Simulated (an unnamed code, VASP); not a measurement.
# BAs in two plane-wave programs, part 2 of 3

Wanted: the spread between two codes on one cell, functional and k mesh. The cell is taken from a series of runs on this material, whose earlier steps may have relaxed, scaled, displaced or heated it; both programs get it as it stands.

VASP 6.6.1 and the unnamed code.

So far: Starting point; the unnamed code: zone-centre phonons, PBE, pair 1.

**3. VASP: zone-centre phonons, PBE, pair 1**

Level of this step: PBE; plane waves and PAW (B, As) (VASP).

The same cell, functional and mesh now go to VASP, with its own data sets.

Lines of VASP's logs that name or quote its potential files are left out.

INCAR

```
SYSTEM = BAs
PREC = Accurate
ENCUT = 500
EDIFF = 1E-08
NELM = 120
ISMEAR = 0
SIGMA = 0.01
LREAL = .FALSE.
ALGO = Normal
GGA = PE
NBANDS = 10
LORBIT = 11
LWAVE = .FALSE.
LCHARG = .FALSE.
ISIF = 2
IBRION = 8
LASPH = .TRUE.
GGA_COMPAT = .FALSE.
EFERMI = MIDGAP
NELMDL = -8
KPAR = 2
```

POSCAR

```
BAs
1.0
    3.2829342712      0.0000000000      0.0000000000
   -1.6414671356      2.8431044778      0.0000000000
    0.0000000000      0.0000000000     23.8000000000
B As
1 1
Direct
    0.3333333333      0.6666666667      0.4201680672
    0.6666666666      0.3333333334      0.4201680672
```

KPOINTS

```
Automatic mesh
0
Gamma
9 9 1
0 0 0
```

PAW data sets: B and As (PBE family, release 64).

Command:

```bash
$ mpirun -np 2 vasp_std
```

Numbers of over 12 decimals in the logs are rounded to 6 here.

The program printed:

```text
[banner, memory and clock lines left out]
running    2 mpi-ranks, on    1 nodes
 distrk:  each k-point on    1 cores,    2 groups
 distr:  one band on    1 cores,    1 groups

 POSCAR found type information on POSCAR B As
 POSCAR found :  2 types and       2 ions
 LDA part: xc-table for (Slater+PW92), standard interpolation
 POSCAR, INCAR and KPOINTS ok, starting setup
 FFT: planning ... GRIDC
 FFT: planning ... GRID_SOFT
 FFT: planning ... GRID
 WAVECAR not read
 entering main loop
       N       E                     dE             d eps       ncg     rms          rms(c)
DAV:   1     0.507066762096E+02    0.50707E+02   -0.24362E+03   240   0.500E+02
DAV:   2    -0.703425696679E+01   -0.57741E+02   -0.50355E+02   368   0.874E+01
DAV:   3    -0.114526236482E+02   -0.44184E+01   -0.44164E+01   336   0.365E+01
DAV:   4    -0.114912423583E+02   -0.38619E-01   -0.38611E-01   392   0.383E+00
DAV:   5    -0.114913131410E+02   -0.70783E-04   -0.70763E-04   332   0.158E-01
DAV:   6    -0.114913138703E+02   -0.72934E-06   -0.72928E-06   384   0.127E-02
DAV:   7    -0.114913138724E+02   -0.20998E-08   -0.21191E-08   364   0.567E-04
DAV:   8    -0.114913138725E+02   -0.15234E-10   -0.26493E-10   392   0.577E-05    0.565E+00
DAV:   9    -0.106644767025E+02    0.82684E+00   -0.35400E+00   296   0.709E+00    0.267E+00
DAV:  10    -0.105644074650E+02    0.10007E+00   -0.19606E-01   334   0.233E+00    0.121E+00
DAV:  11    -0.105323347011E+02    0.32073E-01   -0.71976E-02   314   0.126E+00    0.227E-01
DAV:  12    -0.105310332386E+02    0.13015E-02   -0.18374E-03   406   0.219E-01    0.152E-01
DAV:  13    -0.105288116095E+02    0.22216E-02   -0.13509E-03   340   0.187E-01    0.720E-02
DAV:  14    -0.105288057432E+02    0.58663E-05   -0.72220E-05   300   0.387E-02    0.577E-02
[...]
DAV:  20    -0.105302169354E+02   -0.38640E-04   -0.38410E-06   304   0.785E-03    0.315E-03
DAV:  21    -0.105302337296E+02   -0.16794E-04   -0.60033E-07   298   0.288E-03    0.370E-03
DAV:  22    -0.105302421724E+02   -0.84428E-05   -0.34977E-07   298   0.165E-03    0.188E-03
DAV:  23    -0.105302438072E+02   -0.16347E-05   -0.48011E-08   308   0.911E-04    0.576E-04
DAV:  24    -0.105302442049E+02   -0.39779E-06   -0.36567E-09   294   0.276E-04    0.196E-04
DAV:  25    -0.105302443163E+02   -0.11132E-06   -0.81443E-10   280   0.107E-04    0.447E-05
DAV:  26    -0.105302443415E+02   -0.25232E-07   -0.14289E-10   282   0.535E-05    0.113E-05
DAV:  27    -0.105302443420E+02   -0.50079E-09    0.41163E-11   300   0.164E-05
   1 F= -.10530244E+02 E0= -.10530244E+02  d E =0.000000E+00
 Linear response reoptimize wavefunctions to high precision
DAV:   1    -0.105302443408E+02    0.11839E-08    0.46860E-11   268   0.824E-06
DAV:   2    -0.105302443408E+02   -0.15916E-11    0.52975E-11   366   0.631E-07
 Linear response DOF=           4
 Linear response progress:
  Degree of freedom:   1/  4
       N       E                     dE             d eps       ncg     rms          rms(c)
RMM:   1    -0.474020838262E-01   -0.47402E-01    0.12918E-02  1717   0.118E+00
RMM:   2    -0.449710152778E-01    0.24311E-02   -0.17917E-03  1481   0.250E-01    0.129E-01
RMM:   3    -0.449314815563E-01    0.39534E-04   -0.42111E-04  1284   0.107E-01    0.681E-02
RMM:   4    -0.453075835096E-01   -0.37610E-03   -0.40498E-04  1289   0.102E-01    0.874E-03
RMM:   5    -0.452691625473E-01    0.38421E-04   -0.71952E-06  1401   0.165E-02    0.168E-03
RMM:   6    -0.452715841818E-01   -0.24216E-05   -0.27694E-07  1431   0.288E-03    0.543E-04
RMM:   7    -0.452692395745E-01    0.23446E-05    0.37583E-09  1570   0.800E-04    0.134E-04
RMM:   8    -0.452701632443E-01   -0.92367E-06   -0.55776E-09  1631   0.260E-04    0.273E-05
RMM:   9    -0.452701170363E-01    0.46208E-07   -0.55236E-08  1615   0.792E-05    0.664E-06
RMM:  10    -0.452701899958E-01   -0.72959E-07    0.18296E-09  1667   0.237E-05    0.367E-06
RMM:  11    -0.452701605356E-01    0.29460E-07   -0.58110E-09  1634   0.139E-05    0.833E-07
RMM:  12    -0.452701679328E-01   -0.73972E-08    0.31574E-10  1661   0.914E-06    0.175E-07
 first order change of Fermi-energy   0.31498E-04
 force on displaced ion       1 direction 1 : -28.900   0.036   0.000
 Linear response progress:
  Degree of freedom:   2/  4
       N       E                     dE             d eps       ncg     rms          rms(c)
RMM:   1    -0.487113570070E-01   -0.48711E-01    0.18592E-02   437   0.105E+00
RMM:   2    -0.489346275313E-01   -0.22327E-03   -0.67544E-04   424   0.140E-01    0.128E-01
RMM:   3    -0.488026560689E-01    0.13197E-03   -0.41154E-04   455   0.950E-02    0.651E-02
RMM:   4    -0.489969972094E-01   -0.19434E-03   -0.22236E-04   449   0.711E-02    0.130E-02
RMM:   5    -0.489273705730E-01    0.69627E-04   -0.15354E-05   453   0.193E-02    0.258E-03
RMM:   6    -0.489126938853E-01    0.14677E-04   -0.59166E-07   454   0.403E-03    0.714E-04
RMM:   7    -0.489049305898E-01    0.77633E-05   -0.62711E-08   428   0.131E-03    0.132E-04
RMM:   8    -0.489052881991E-01   -0.35761E-06   -0.97173E-09   486   0.489E-04    0.500E-05
RMM:   9    -0.489053438632E-01   -0.55664E-07   -0.10943E-09   497   0.106E-04    0.373E-05
RMM:  10    -0.489055261970E-01   -0.18233E-06   -0.73856E-09   516   0.210E-04    0.196E-05
RMM:  11    -0.489054701746E-01    0.56022E-07   -0.53340E-10   505   0.560E-05    0.130E-05
RMM:  12    -0.489055417761E-01   -0.71602E-07   -0.21971E-11   494   0.238E-05    0.454E-06
RMM:  13    -0.489055205607E-01    0.21215E-07    0.56133E-11   474   0.204E-05    0.218E-06
RMM:  14    -0.489055262999E-01   -0.57392E-08    0.12278E-10   478   0.106E-05    0.185E-06
 first order change of Fermi-energy  -0.21682E-04
 force on displaced ion       1 direction 3 :   0.000  -0.000  -0.640
 Linear response progress:
  Degree of freedom:   3/  4
       N       E                     dE             d eps       ncg     rms          rms(c)
RMM:   1    -0.401939485104E-01   -0.40194E-01    0.43766E-02  1747   0.122E+00
RMM:   2    -0.390393933697E-01    0.11546E-02   -0.16824E-03  1512   0.261E-01    0.125E-01
RMM:   3    -0.390921081433E-01   -0.52715E-04   -0.98007E-05  1295   0.574E-02    0.726E-02
RMM:   4    -0.393802950997E-01   -0.28819E-03   -0.81742E-05  1440   0.525E-02    0.556E-03
RMM:   5    -0.393507302684E-01    0.29565E-04   -0.24806E-06  1459   0.920E-03    0.215E-03
RMM:   6    -0.393463079988E-01    0.44223E-05    0.35662E-08  1522   0.250E-03    0.780E-04
RMM:   7    -0.393501384670E-01   -0.38305E-05   -0.94187E-08  1542   0.916E-04    0.211E-04
RMM:   8    -0.393496033030E-01    0.53516E-06   -0.62576E-08  1580   0.252E-04    0.341E-05
RMM:   9    -0.393496185444E-01   -0.15241E-07   -0.21344E-08  1693   0.441E-05    0.799E-06
RMM:  10    -0.393496687971E-01   -0.50253E-07   -0.32792E-08  1660   0.214E-05    0.248E-06
RMM:  11    -0.393496793793E-01   -0.10582E-07    0.10646E-08  1737   0.110E-05    0.603E-07
RMM:  12    -0.393496815892E-01   -0.22098E-08    0.51684E-09  1663   0.938E-06    0.157E-07
 first order change of Fermi-energy  -0.10837E-03
 force on displaced ion       2 direction 1 : -28.892   0.041   0.000
 Linear response progress:
  Degree of freedom:   4/  4
       N       E                     dE             d eps       ncg     rms          rms(c)
RMM:   1    -0.740421442085E-01   -0.74042E-01    0.70364E-02   450   0.115E+00
RMM:   2    -0.747415521786E-01   -0.69941E-03   -0.12045E-03   424   0.194E-01    0.509E-02
RMM:   3    -0.748277007073E-01   -0.86149E-04   -0.98694E-05   457   0.484E-02    0.308E-02
RMM:   4    -0.749038425209E-01   -0.76142E-04   -0.25500E-05   475   0.280E-02    0.561E-03
RMM:   5    -0.748939481059E-01    0.98944E-05   -0.31000E-06   467   0.813E-03    0.152E-03
RMM:   6    -0.748980801845E-01   -0.41321E-05   -0.26036E-07   467   0.248E-03    0.719E-04
RMM:   7    -0.749074861353E-01   -0.94060E-05   -0.16800E-07   465   0.181E-03    0.322E-04
RMM:   8    -0.749106856095E-01   -0.31995E-05   -0.98914E-08   497   0.898E-04    0.151E-04
RMM:   9    -0.749122255199E-01   -0.15399E-05   -0.41964E-08   505   0.499E-04    0.106E-04
RMM:  10    -0.749132267600E-01   -0.10012E-05   -0.55614E-08   503   0.551E-04    0.363E-05
RMM:  11    -0.749127818838E-01    0.44488E-06   -0.13039E-08   522   0.261E-04    0.183E-05
RMM:  12    -0.749129031452E-01   -0.12126E-06   -0.95860E-10   516   0.802E-05    0.124E-05
RMM:  13    -0.749130358663E-01   -0.13272E-06   -0.55627E-10   519   0.781E-05    0.576E-06
RMM:  14    -0.749130341742E-01    0.16921E-08    0.53025E-10   530   0.243E-05    0.295E-06
 first order change of Fermi-energy   0.89585E-04
 force on displaced ion       2 direction 3 :  -0.000   0.000  -0.640
 Linear response finished
```

Hardware: 2 MPI ranks of Intel Xeon 6975P-C (Granite Rapids), shared host.

OUTCAR, selected parts (step 3):

```text
ion  position               nearest neighbor table
   1  0.333  0.667  0.420-   2 1.90   2 1.90   2 1.90
   2  0.667  0.333  0.420-   1 1.90   1 1.90   1 1.90

  LATTYP: Found a hexagonal cell.
 ALAT       =     3.2829342712
 C/A-ratio  =     7.2496120951

 Subroutine GETGRP returns: Found 12 space group operations
 (whereof  6 operations were pure point group operations)

The static configuration has the point symmetry C_3v.
 The point group associated with its full space group is D_3h.

 Found     12 irreducible k-points:

   k-points           NKPTS =     12   k-points in BZ     NKDIM =     12   number of bands    NBANDS=     10

   dimension x,y,z NGX =    24 NGY =   24 NGZ =  180
   dimension x,y,z NGXF=    48 NGYF=   48 NGZF=  360

   ENCUT  =  500.0 eV  36.75 Ry    6.06 a.u.   5.99  5.99 43.39*2*pi/ulx,y,z

   NELECT =       8.0000    total number of electrons

 k-points in reciprocal lattice and weights: Automatic mesh
   0.00000000  0.00000000  0.00000000       0.012
   0.11111111 -0.00000000  0.00000000       0.074
   0.22222222 -0.00000000  0.00000000       0.074
   0.33333333 -0.00000000  0.00000000       0.074
   0.44444444 -0.00000000  0.00000000       0.074
   0.11111111  0.11111111  0.00000000       0.074
   0.22222222  0.11111111  0.00000000       0.148
   0.33333333  0.11111111  0.00000000       0.148
   0.44444444  0.11111111  0.00000000       0.074
   0.22222222  0.22222222  0.00000000       0.074
   0.33333333  0.22222222  0.00000000       0.148
   0.33333333  0.33333333  0.00000000       0.025

 average (electrostatic) potential at core
       1 -36.3476       2 -57.9942

  Total        3.5666740      3.5666740     -0.0055796      0.0000000      0.0000000      0.0000000
  in kB       25.7242092     25.7242092     -0.0402421      0.0000000      0.0000000      0.0000000
  external PRESSURE =      17.1360588 kB  Pullay stress =       0.0000000 kB

  energy-cutoff  :      500.00
  volume of cell :      222.14
      direct lattice vectors                 reciprocal lattice vectors
     3.282934271  0.000000000  0.000000000     0.304605550  0.175864096  0.000000000
    -1.641467136  2.843104478  0.000000000     0.000000000  0.351728193  0.000000000
     0.000000000  0.000000000 23.800000000     0.000000000  0.000000000  0.042016807

 POSITION                                       TOTAL-FORCE (eV/Angst)
 -----------------------------------------------------------------------------------
     -0.00000      1.89540     10.00000        -0.000000      0.000000      0.000000
      1.64147      0.94770     10.00000         0.000000     -0.000000     -0.000000
 -----------------------------------------------------------------------------------
    total drift:                                0.000000     -0.000000     -0.000005

 Eigenvectors and eigenvalues of the dynamical matrix
 ----------------------------------------------------

   1 f  =   27.341875 THz   171.794068 2PiTHz  912.026781 cm-1   113.076858 meV
             X         Y         Z           dx          dy          dz
     -0.000000  1.895403 10.000000    -0.934842    0.000000    0.000000
      1.641467  0.947701 10.000000     0.355064    0.000000    0.000000

   2 f  =   27.341875 THz   171.794068 2PiTHz  912.026781 cm-1   113.076858 meV
             X         Y         Z           dx          dy          dz
     -0.000000  1.895403 10.000000     0.000000    0.934842    0.000000
      1.641467  0.947701 10.000000     0.000000   -0.355064    0.000000

   3 f  =    4.069191 THz    25.567484 2PiTHz  135.733616 cm-1    16.828816 meV
             X         Y         Z           dx          dy          dz
     -0.000000  1.895403 10.000000     0.000000    0.000000    0.934793
      1.641467  0.947701 10.000000     0.000000    0.000000   -0.355194

   4 f/i=    0.000378 THz     0.002373 2PiTHz    0.012597 cm-1     0.001562 meV
             X         Y         Z           dx          dy          dz
     -0.000000  1.895403 10.000000     0.000000    0.000000   -0.355194
      1.641467  0.947701 10.000000     0.000000    0.000000   -0.934793

   5 f/i=    0.001261 THz     0.007921 2PiTHz    0.042053 cm-1     0.005214 meV
             X         Y         Z           dx          dy          dz
     -0.000000  1.895403 10.000000     0.316580   -0.160772    0.000000
      1.641467  0.947701 10.000000     0.833518   -0.423294    0.000000

   6 f/i=    0.001261 THz     0.007921 2PiTHz    0.042053 cm-1     0.005214 meV
             X         Y         Z           dx          dy          dz
     -0.000000  1.895403 10.000000    -0.160772   -0.316580    0.000000
      1.641467  0.947701 10.000000    -0.423294   -0.833518    0.000000

 ELASTIC MODULI CONTR FROM IONIC RELAXATION (kBar)
 Direction    XX          YY          ZZ          XY          YZ          ZX
 --------------------------------------------------------------------------------
 XX         -73.8022     73.8022     -0.0000      0.0000      0.0000      0.0000
 YY          73.8022    -73.8022      0.0000     -0.0000      0.0000     -0.0000
 ZZ          -0.0000      0.0000     -0.0000      0.0000      0.0000     -0.0000
 XY           0.0000     -0.0000      0.0000    -73.8022      0.0000      0.0000
 YZ           0.0000      0.0000      0.0000      0.0000      0.0000      0.0000
 ZX           0.0000     -0.0000     -0.0000      0.0000      0.0000     -0.0000
 --------------------------------------------------------------------------------
```

**4. Side by side**

Known differences besides the potentials themselves: fixed occupations in the unnamed code, narrow Gaussian smearing in VASP; the unnamed code cuts the interaction across the vacuum, VASP repeats the sheet without a dipole correction; the data sets hold 18 valence electrons in the unnamed code (on its PAW soft_1 files) and 8 in VASP; the cutoff is 420 eV in the unnamed code and 500 eV in VASP. Total energies have different zeros and are not compared.

The two programs side by side:

```tsv
quantity	unnamed code	VASP	difference
optical mode 1 (cm⁻¹)	146.1	135.7	+7.65 %
optical mode 2 to 3 (cm⁻¹)	902.5	912.0	-1.04 %
```

Modes are paired by rising frequency, not by their patterns, so a pair may set unlike modes beside each other; they are those without the splitting of longitudinal modes. Where the cell holds vacuum, a pressure given here is an average over it and none of the material.

**5. Further runs**

Further runs change the set-up of one program: the unnamed code's method, potentials or start, or VASP's data sets, cutoff or form of LDA. The table gives the unnamed code less VASP for each quantity, since a change that brings one quantity closer may part another.

```tsv
run	optical mode 1 (%)	optical mode 2 to 3 (%)
as above	7.7	-1.0
VASP with the data sets B and As_d and a cutoff of 600 eV	-4.4	0.38
```

**6. VASP: zone-centre phonons, PBE, pair 2**

Second derivatives magnify differences that forces hide, and they need a tight electronic threshold.

INCAR is that of step 3.

POSCAR

```
BAs
1.0
    3.2829342712      0.0000000000      0.0000000000
   -1.6414671356      2.9310355441      0.0000000000
    0.0000000000      0.0000000000     23.8000000000
B As
1 1
Direct
    0.3347266725      0.6694533449      0.4201680672
    0.6652733276      0.3305466551      0.4201680672
```

KPOINTS is that of step 3.

Command:

```bash
$ mpirun -np 2 vasp_std
```

The program printed:

```text
[... set-up lines as in an earlier step ...]
 entering main loop
       N       E                     dE             d eps       ncg     rms          rms(c)
DAV:   1     0.496537070964E+02    0.49654E+02   -0.23963E+03   500   0.494E+02
DAV:   2    -0.675567207450E+01   -0.56409E+02   -0.50001E+02   726   0.879E+01
DAV:   3    -0.113683880223E+02   -0.46127E+01   -0.46062E+01   722   0.364E+01
DAV:   4    -0.114150962555E+02   -0.46708E-01   -0.46702E-01   834   0.397E+00
[...]
DAV:  25    -0.105986049462E+02   -0.11228E-06   -0.91511E-10   566   0.107E-04    0.181E-05
DAV:  26    -0.105986049598E+02   -0.13602E-07   -0.34786E-11   606   0.355E-05    0.818E-06
DAV:  27    -0.105986049633E+02   -0.34808E-08    0.30078E-11   556   0.185E-05
   1 F= -.10598605E+02 E0= -.10598605E+02  d E =0.000000E+00
 Linear response reoptimize wavefunctions to high precision
DAV:   1    -0.105986049635E+02   -0.22118E-09    0.58205E-11   648   0.735E-06
DAV:   2    -0.105986049635E+02    0.29559E-11    0.61006E-11   718   0.928E-07
 Linear response DOF=           6
 Linear response progress:
[...]
RMM:  12    -0.397601290522E-01    0.46389E-07    0.83395E-09  1087   0.475E-05    0.335E-06
RMM:  13    -0.397600857949E-01    0.43257E-07   -0.85641E-09  1099   0.309E-05    0.362E-06
RMM:  14    -0.397600859287E-01   -0.13381E-09    0.20560E-09  1084   0.231E-05    0.138E-06
 first order change of Fermi-energy   0.52910E-01
 force on displaced ion       2 direction 2 :   0.000 -25.476   0.000
 Linear response progress:
  Degree of freedom:   6/  6
       N       E                     dE             d eps       ncg     rms          rms(c)
RMM:   1    -0.727982297748E-01   -0.72798E-01    0.67731E-02   946   0.114E+00
RMM:   2    -0.734093308728E-01   -0.61110E-03   -0.10534E-03   860   0.184E-01    0.481E-02
RMM:   3    -0.734968913347E-01   -0.87560E-04   -0.85772E-05   943   0.449E-02    0.294E-02
RMM:   4    -0.735775428733E-01   -0.80652E-04   -0.21423E-05   971   0.260E-02    0.501E-03
[...]
RMM:  12    -0.735842433307E-01   -0.65685E-07   -0.15370E-09  1093   0.898E-05    0.126E-05
RMM:  13    -0.735843649732E-01   -0.12164E-06   -0.93794E-10  1084   0.800E-05    0.438E-06
RMM:  14    -0.735843707227E-01   -0.57495E-08   -0.22605E-10  1107   0.284E-05    0.266E-06
 first order change of Fermi-energy  -0.80338E-06
 force on displaced ion       2 direction 3 :  -0.000  -0.000  -0.926
 Linear response finished
```

From OUTCAR (step 6):

```text
  Total        2.6755685      0.9288410     -0.0052393      0.0000000      0.0000000      0.0000000
  in kB       18.7183011      6.4981800     -0.0366545      0.0000000      0.0000000      0.0000000
  external PRESSURE =       8.3932756 kB  Pullay stress =       0.0000000 kB

 POSITION                                       TOTAL-FORCE (eV/Angst)
 -----------------------------------------------------------------------------------
      0.00000      1.96219     10.00000        -0.000000      0.008049      0.000000
      1.64147      0.96884     10.00000         0.000000     -0.008049      0.000000
 -----------------------------------------------------------------------------------
    total drift:                               -0.000001     -0.000032     -0.000003

[... 2 further parts left out ...]
```

**7. The unnamed code: zone-centre phonons, PBE, pair 2**

The same cell, functional and mesh now go to the unnamed code, which takes its cutoff from its data sets.

The cell is taken from a series of runs on this material, whose earlier steps may have relaxed, scaled, displaced or heated it; both programs get it as it stands.

input.yaml

```yaml
crystal:
  lattice:
    - [3.2829342712, 0.0, 0.0]
    - [-1.6414671356, 2.9310355441, 0.0]
    - [0.0, 0.0, 23.8]
  atoms:
    - { symbol: B, position: [0.3347266725, 0.6694533449, 0.4201680672] }
    - { symbol: As, position: [0.6652733275, 0.3305466551, 0.4201680672] }
  periodic: [true, true, false]
kpoints:
  mp_grid: { grid: [9, 9, 1] }
hamiltonian:
  xc: pbe
  pseudopotentials: { kind: paw, paw: { folder: soft_1 } }
scf:
  occupations: { method: fixed }
output:
  eigenvalues: true
phonons:
  method: dfpt
```

Command:

```bash
$ dft run input.yaml --threads 4 --pin off --max-ram 16384MiB --backend cpu --events-out ev --progress --plain --runs-dir out
```

The program printed:

```text
[...]
Crystal: 2 atoms, lattice volume = 229.013 Å³
Basis set: ecut = 420 eV, 4519 PW (Γ), exchange–correlation on 48×48×320 points (8 copies of the dense FFT grid, shifted against one another)
Bands: 13, of which v1, the nominal top of the filled ones, is band 9 counted from 1 (8 counted from 0)
Symmetry: 4 space group operations
[...]
k-point 24: bands = [... 5 lower, -16.8728, -11.7345, -9.6852, -6.6080, -2.0496, 0.4300, 1.3346, 1.9924]
  ° read free of the cell's end (the report's vacuum.weakly_bound_levels)
[...]
ASR residual: 8.577e-5 → 0.000e0 eV/Å²; symmetrization residual: 2.487e-6 eV/Å²
[...]
ASR residual per site (eV/Å²): 6.51e-5 8.58e-5
  Γ frequencies (cm⁻¹): 0.00 0.00 0.00 170.41 847.53 858.82
[...]
[key lines of the parts left out:]
SCF converged after 9 iterations
Free energy (F): -5011.311398 eV
Fermi energy:    -4.841075 eV
```

Elapsed: 11 s, on 4 threads of Arm Neoverse V2, shared host; peak memory 0.69 GiB.

(Part 2 of 3 ends here.)

[Lines on the potential files, build, host, timing and source positions are cut from VASP's logs without a mark.]

[Logs are printed without paths, hosts, clocks, repeated set-up lines and the standing remarks that a program may print on its own settings, such as how far it seeks lower states.]

[Hosts, paths, dates, database ids (printed as entryN), source tags and the programs' standing remarks are cut or masked in the printed files.]

[VASP runs that did not converge can be left out without a line of their own.]
